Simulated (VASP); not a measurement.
Computed with PBEsol GGA, VASP's PBE PAW potentials (set 64) (plane waves; VASP).

The input files of a VASP run:

INCAR:
```
! general
SYSTEM =BaAl4
PREC   =Accurate
ENCUT  =400
LREAL  =.False.
LASPH  =.True.   ! aspherical one-centre terms

! electronic loop
EDIFF  =1E-7
NELM   =100
ALGO   =Normal   ! blocked Davidson
LMAXMIX=4

! smearing
ISMEAR =-5   ! tetrahedra, Bloechl

! functional
GGA    =PS   ! PBEsol

! ions
ISIF   =2   ! forces and stress, cell fixed

! output
LWAVE  =.False.
LCHARG =.True.
LORBIT =11   ! lm-projected
NEDOS  =601   ! DOS grid

! other
LEFG   =.True.
```

File POSCAR:
```
BaAl4
1.0
 -2.2651478423   2.2651478423   5.6186312890
  2.2651478423  -2.2651478423   5.6186312890
  2.2651478423   2.2651478423  -5.6186312890
Ba Al
1 4
direct
  0.0000000000   0.0000000000   0.0000000000
  0.7500000000   0.2500000000   0.5000000000
  0.2500000000   0.7500000000   0.5000000000
  0.3814895722   0.3814895722   0.0000000000
  0.6185104278   0.6185104278   1.0000000000
```

### KPOINTS
```
Automatic mesh
0
Gamma
11 11 11
0 0 0
```

POTCAR, in this order: Ba_sv Al (PBE.64 set). Program: vasp_std.

Output

### OSZICAR
```
       N       E                     dE             d eps       ncg     rms          rms(c)
DAV:   1     0.686122185997E+02    0.68612E+02   -0.74946E+03  3780   0.985E+02
DAV:   2    -0.147010250106E+02   -0.83313E+02   -0.81999E+02  5423   0.157E+02
DAV:   3    -0.197022601326E+02   -0.50012E+01   -0.49794E+01  5065   0.397E+01
DAV:   4    -0.197922996913E+02   -0.90040E-01   -0.90134E-01  5229   0.619E+00
DAV:   5    -0.197947304822E+02   -0.24308E-02   -0.24325E-02  5638   0.731E-01    0.541E+00
DAV:   6    -0.197149369603E+02    0.79794E-01   -0.74504E-02  4620   0.143E+00    0.315E+00
DAV:   7    -0.196748120790E+02    0.40125E-01   -0.56485E-02  5055   0.150E+00    0.296E-01
DAV:   8    -0.196734422561E+02    0.13698E-02   -0.75143E-03  4550   0.431E-01    0.198E-01
DAV:   9    -0.196734356948E+02    0.65613E-05   -0.52523E-04  5076   0.131E-01    0.730E-02
DAV:  10    -0.196734235844E+02    0.12110E-04   -0.82891E-05  4781   0.452E-02    0.142E-02
DAV:  11    -0.196734164690E+02    0.71154E-05   -0.29050E-05  4872   0.279E-02    0.171E-02
DAV:  12    -0.196734171599E+02   -0.69087E-06   -0.16351E-06  4944   0.752E-03    0.102E-02
DAV:  13    -0.196734175357E+02   -0.37579E-06   -0.72082E-07  4823   0.424E-03    0.253E-03
DAV:  14    -0.196734175996E+02   -0.63884E-07   -0.44699E-08  2569   0.132E-03
   1 F= -.19673418E+02 E0= -.19673418E+02  d E =0.000000E+00
```

**OUTCAR**
```
------------------------ aborting loop because EDIFF is reached ----------------------------------------
  FORCE on cell =-STRESS in cart. coord.  units (eV):
  Direction    XX          YY          ZZ          XY          YZ          ZX
  --------------------------------------------------------------------------------------
  Total       -0.1464410     -0.1464410      0.2189188      0.0000000     -0.0000000      0.0000000
  in kB       -2.0346490     -2.0346490      3.0416556      0.0000000     -0.0000000      0.0000000
  external PRESSURE =      -0.3425475 kB  Pullay stress =       0.0000000 kB
  volume of cell :      115.31
      direct lattice vectors                 reciprocal lattice vectors
    -2.265147842  2.265147842  5.618631289     0.000000000  0.220736144  0.088989644
     2.265147842 -2.265147842  5.618631289     0.220736144  0.000000000  0.088989644
     2.265147842  2.265147842 -5.618631289     0.220736144  0.220736144  0.000000000
  FREE ENERGIE OF THE ION-ELECTRON SYSTEM (eV)
  ---------------------------------------------------
  free  energy   TOTEN  =       -19.6734175996 eV

  energy  without entropy=      -19.6734175996  energy(sigma->0) =      -19.67341760

 total charge

# of ion       s       p       d       tot
------------------------------------------
    1        2.012   5.562   0.436   8.010
    2        0.432   0.348   0.000   0.780
    3        0.432   0.348   0.000   0.780
    4        0.430   0.386   0.000   0.816
    5        0.430   0.386   0.000   0.816
--------------------------------------------------
tot          3.735   7.031   0.436  11.202
```
(Selected blocks of OUTCAR.)

File OUTCAR:
```
 val. band max:        5.2569883492   @ k =  -0.2727  -0.2727   0.1818

 cond. band min:       5.1512843514   @ k =  -0.0909   0.0909   0.0000


 Fermi energy:         5.2545253897

 k-point     1 :       0.0000    0.0000    0.0000
  band No.  band energies     occupation
      1     -22.3519      2.00000
      2      -7.7914      2.00000
      3      -7.5720      2.00000
      4      -7.5720      2.00000
      5      -3.7107      2.00000
      6       1.0754      2.00000
      7       1.1408      2.00000
      8       2.9183      2.00000
      9       2.9183      2.00000
     10       3.6631      2.00000
     11       4.6249      2.00000
     12       5.9590     -0.06052
     13       5.9590      0.00000
     14       6.2449      0.00000
     15       8.1281      0.00000

 k-point     2 :       0.0909   -0.0000    0.0000
  band No.  band energies     occupation
      1     -22.3507      2.00000
      2      -7.7899      2.00000
      3      -7.6064      2.00000
      4      -7.5690      2.00000
      5      -3.6234      2.00000
      6       0.7551      2.00000
      7       1.4143      2.00000
      8       2.4622      2.00000
      9       2.9778      2.00000
     10       4.2112      2.00000
     11       4.5435      2.00000
     12       5.7360     -0.16901
     13       5.9611      0.00000
     14       6.3106      0.00000
     15       8.3786      0.00000

 k-point     3 :       0.1818   -0.0000    0.0000
  band No.  band energies     occupation
      1     -22.3474      2.00000
      2      -7.7866      2.00000
      3      -7.6942      2.00000
      4      -7.5609      2.00000
      5      -3.3748      2.00000
      6       0.3219      2.00000
      7       1.4568      2.00000
      8       2.2927      2.00000
      9       3.1499      2.00000
     10       4.0823      2.00000
     11       4.8550      2.00000
     12       5.3058      0.11334
     13       6.2514      0.00000
     14       6.7042      0.00000
     15       8.5535      0.00000
...
```

For a metal the tetrahedron method with Blöchl corrections gives inexact stress and forces. Unless said otherwise, spin-orbit coupling is left out, though it shifts the bands of the heavy elements here.

The compound is BaAl4 in the sg139 structure. It was relaxed first.
